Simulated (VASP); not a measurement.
# Y in VASP: single point with PBE

Aim: the single point of Y with PBE.

Program: VASP 6.6.1. These are calculated values, not measurements. Logs are shortened: lines on timing, memory, paths and dates and some standing lists are left out, and cuts for length are marked.

### 1 The cell of the first run

The cell holds a cluster in a box, 1 atom: a = 10.000 Å, b = 10.000 Å, c = 10.000 Å, α = 90.00°, β = 90.00°, γ = 90.00°.

### 2 Single point, PBE

The input, INCAR:

```
SYSTEM = Y
ALGO = Normal
EDIFF = 1E-6
ENCUT = 400
GGA = PE
GGA_COMPAT = .False.
ISIF = 2
ISMEAR = -1
LASPH = .True.
LCHARG = .False.
LREAL = .False.
LWAVE = .False.
NBANDS = 12
NELM = 120
PREC = Accurate
SIGMA = 0.1
```

The input, KPOINTS:

```
k-points
0
Gamma
  1 1 1
  0 0 0
```

The input, POSCAR:

```
Y
1.0
   10.0000000000      0.0000000000      0.0000000000
    0.0000000000     10.0000000000      0.0000000000
    0.0000000000      0.0000000000     10.0000000000
Y
1
Direct
    0.5100000000      0.5200000000      0.4900000000
```

Potentials or basis: VASP PAW PBE potentials, release 64 (Y_sv).

Started as:

```bash
cat potpaw_PBE.64/Y_sv/POTCAR > POTCAR
mpirun -np 1 vasp_gam > vasp.out
```

OUTCAR:

```text
SYSTEM = Y
   EDIFF = 1E-6
   ENCUT = 400
   GGA = PE
   ISIF = 2
   ISMEAR = -1
   LASPH = .True.
   LREAL = .False.
   NELM = 120
   PREC = Accurate

 ion  position               nearest neighbor table
   1  0.510  0.520  0.490-

  LATTYP: Found a simple cubic cell.
 ALAT       =    10.0000000000

  Lattice vectors:

 A1 = (  10.0000000000,   0.0000000000,   0.0000000000)
 A2 = (   0.0000000000,  10.0000000000,   0.0000000000)
 A3 = (   0.0000000000,   0.0000000000,  10.0000000000)

Analysis of symmetry for initial positions (statically):
=====================================================================
 Subroutine PRICEL returns:
 Original cell was already a primitive cell.

 Routine SETGRP: Setting up the symmetry group for a
 simple cubic supercell.

 Subroutine GETGRP returns: Found 48 space group operations
 (whereof  2 operations were pure point group operations)
 out of a pool of 48 trial point group operations.

The static configuration has the point symmetry C_1h.
 The point group associated with its full space group is O_h .

Analysis of symmetry for dynamics (positions and initial velocities):
=====================================================================
 Subroutine PRICEL returns:
 Original cell was already a primitive cell.

 Routine SETGRP: Setting up the symmetry group for a
 simple cubic supercell.

 Subroutine GETGRP returns: Found 48 space group operations
 (whereof  2 operations were pure point group operations)
 out of a pool of 48 trial point group operations.

The dynamic configuration has the point symmetry C_1h.
 The point group associated with its full space group is O_h .

 Subroutine INISYM returns: Found 48 space group operations
 (whereof  2 operations are pure point group operations),
 and found     1 'primitive' translations

----------------------------------------------------------------------------------------

                                     Primitive cell

  volume of cell :    1000.0000

  direct lattice vectors                    reciprocal lattice vectors
    10.000000000  0.000000000  0.000000000     0.100000000  0.000000000  0.000000000
     0.000000000 10.000000000  0.000000000     0.000000000  0.100000000  0.000000000
     0.000000000  0.000000000 10.000000000     0.000000000  0.000000000  0.100000000

  length of vectors
    10.000000000 10.000000000 10.000000000     0.100000000  0.100000000  0.100000000

  position of ions in fractional coordinates (direct lattice)
     0.510000000  0.520000000  0.490000000

  ion indices of the primitive-cell ions
   primitive index   ion index
                 1           1

----------------------------------------------------------------------------------------

 KPOINTS: k-points

Automatic generation of k-mesh.
 Grid dimensions read from file:
 generate k-points for:    1    1    1

 Generating k-lattice:

  Cartesian coordinates                     Fractional coordinates (reciprocal lattice)
     0.100000000  0.000000000  0.000000000     1.000000000  0.000000000  0.000000000
     0.000000000  0.100000000  0.000000000     0.000000000  1.000000000  0.000000000
     0.000000000  0.000000000  0.100000000     0.000000000  0.000000000  1.000000000

  Length of vectors
     0.100000000  0.100000000  0.100000000

  Shift w.r.t. Gamma in fractional coordinates (k-lattice)
     0.000000000  0.000000000  0.000000000

 Subroutine IBZKPT returns following result:
 ===========================================

 Found      1 irreducible k-points:

 Following reciprocal coordinates:
            Coordinates               Weight
  0.000000  0.000000  0.000000      1.000000
   k-points           NKPTS =      1   k-points in BZ     NKDIM =      1   number of bands    NBANDS=     12
   number of dos      NEDOS =    301   number of ions     NIONS =      1
   total plane-waves  NPLWV = 343000
   dimension x,y,z NGX =    70 NGY =   70 NGZ =   70
   dimension x,y,z NGXF=   140 NGYF=  140 NGZF=  140
   ions per type =               1
   NGX,Y,Z   is equivalent  to a cutoff of  11.64, 11.64, 11.64 a.u.
   NGXF,Y,Z  is equivalent  to a cutoff of  23.27, 23.27, 23.27 a.u.
 SYSTEM =  Y
   PREC   = accura    normal or accurate (medium, high low for compatibility)
   ISTART =      0    job   : 0-new  1-cont  2-samecut
   ICHARG =      2    charge: 1-file 2-atom 10-const
   ISPIN  =      1    spin polarized calculation?
   LNONCOLLINEAR =      F non collinear calculations
   LSORBIT =      F    spin-orbit coupling
   LASPH  =      T    aspherical Exc in radial PAW
   ENCUT  =  400.0 eV  29.40 Ry    5.42 a.u.  16.31 16.31 16.31*2*pi/ulx,y,z
   NELM   =    120;   NELMIN=  2; NELMDL= -5     # of ELM steps
   EDIFF  = 0.1E-05   stopping-criterion for ELM
   LREAL  =      F    real-space projection
   EDIFFG = 0.1E-04   stopping-criterion for IOM
   NSW    =      0    number of steps for IOM
   IBRION =     -1    ionic relax: 0-MD 1-quasi-New 2-CG
   NFREE  =      0    steps in history (QN), initial steepest desc. (CG)
   ISIF   =      2    stress and relaxation
   ISYM   =      2    0-nonsym 1-usesym 2-fastsym
   POTIM  = 0.5000    time-step for ionic-motion
   TEBEG  =    0.0;   TEEND  =   0.0 temperature during run
   PSTRESS=    0.0 pullay stress
   NELECT =      11.0000    total number of electrons
   NUPDOWN=      -1.0000    fix difference up-down
   EMIN   =  10.00;   EMAX   =-10.00  energy-range for DOS
   EFERMI =   0.00;   METHOD = LEGACY
   ISMEAR =    -1;   SIGMA  =   0.10  broadening in eV -4-tet -1-fermi 0-gaus
   EFERMI_NEDOS =   21; number of points for ismear=-14 and -15
   IALGO  =     38    algorithm
   IMIX   =      4    mixing-type and parameters
     AMIX     =   0.40;   BMIX     =  1.00
     AMIX_MAG =   1.60;   BMIX_MAG =  1.00
  volume/ion in A,a.u.               =    1000.00      6748.33
  Fermi-wavevector in a.u.,A,eV,Ry     =   0.364087  0.688026  1.803584  0.132560
  Thomas-Fermi vector in A             =   1.286639
   LORBIT       =      0    0 simple, 1 ext, 2 COOP (PROOUT), +10 PAW based schemes
   GGA     = PE    functional components
   LHFCALC =     F    Hartree Fock is set to
   AEXX    =    0.0000 exact exchange contribution
   IVDW    =     0    specifies the selected vdW correction
   LEPSILON=     F    determine dielectric tensor
   LRPA    =     F    only Hartree local field effects (RPA)
 non-spin polarized calculation
  energy-cutoff  :      400.00
  volume of cell :     1000.00
 maximum number of plane-waves:      9019
 NGX is ok and might be reduce to    70
   NGX = 33   NGY = 33   NGZ = 33

 number of electron      11.0000001 magnetization

 Free energy of the ion-electron system (eV)
  ---------------------------------------------------
  ext. energy  EPLUGINS =         0.00000000
  ---------------------------------------------------
  free energy    TOTEN  =        -2.22134078 eV

  energy without entropy =       -1.89690975  energy(sigma->0) =       -2.05912526

 E-fermi :  -2.4507     XC(G=0):  -1.4763

 val. band max:       -3.8592452089   @ k =   0.0000   0.0000   0.0000
 cond. band min:      -2.2450961206   @ k =   0.0000   0.0000   0.0000
 fundamental gap:      1.6141490883
 Fermi energy:        -2.4507288966

 k-point     1 :       0.0000    0.0000    0.0000
  band No.  band energies     occupation
      1     -47.7524      2.00000
      2     -27.6506      2.00000
      3     -27.6506      2.00000
      4     -27.6506      2.00000
      5      -3.8592      2.00000
      6      -2.2451      0.22683
      7      -2.2451      0.22683
      8      -2.2206      0.18211
      9      -2.2206      0.18211
     10      -2.2206      0.18211
     11      -1.0544      0.00000
     12      -1.0544      0.00000

------------------------ aborting loop because EDIFF is reached ----------------------------------------

  FORCE on cell =-STRESS in cart. coord.  units (eV):
  Direction    XX          YY          ZZ          XY          YZ          ZX
  --------------------------------------------------------------------------------------
  -------------------------------------------------------------------------------------
  Total       -0.1175007     -0.1175007     -0.1175007     -0.0000000      0.0000000     -0.0000000
  in kB       -0.1882569     -0.1882569     -0.1882569     -0.0000000      0.0000000     -0.0000000
  external PRESSURE =      -0.1882569 kB  Pullay stress =       0.0000000 kB

 VOLUME and BASIS-vectors are now :
 -----------------------------------------------------------------------------
  energy-cutoff  :      400.00
  volume of cell :     1000.00
      direct lattice vectors                 reciprocal lattice vectors
    10.000000000  0.000000000  0.000000000     0.100000000  0.000000000  0.000000000
     0.000000000 10.000000000  0.000000000     0.000000000  0.100000000  0.000000000
     0.000000000  0.000000000 10.000000000     0.000000000  0.000000000  0.100000000

 POSITION                                       TOTAL-FORCE (eV/Angst)
 -----------------------------------------------------------------------------------
      5.10000      5.20000      4.90000         0.000000      0.000000      0.000000
 -----------------------------------------------------------------------------------
    total drift:                                0.000003     -0.000005     -0.000003

  FREE ENERGIE OF THE ION-ELECTRON SYSTEM (eV)
  ---------------------------------------------------
  free  energy   TOTEN  =        -2.2213407792 eV

  energy  without entropy=       -1.8969097505  energy(sigma->0) =       -2.05912526
```

Wall time 26 s (1 thread of Intel Xeon Platinum 8481C at 2.70GHz (Sapphire Rapids), shared host); peak memory 0.63 GiB.

What came out:

```yaml
Free_energy: -2.2213 eV
Gap_between_the_frontier_levels: zero (an odd number of electrons rules out a gap without spin polarisation)
```
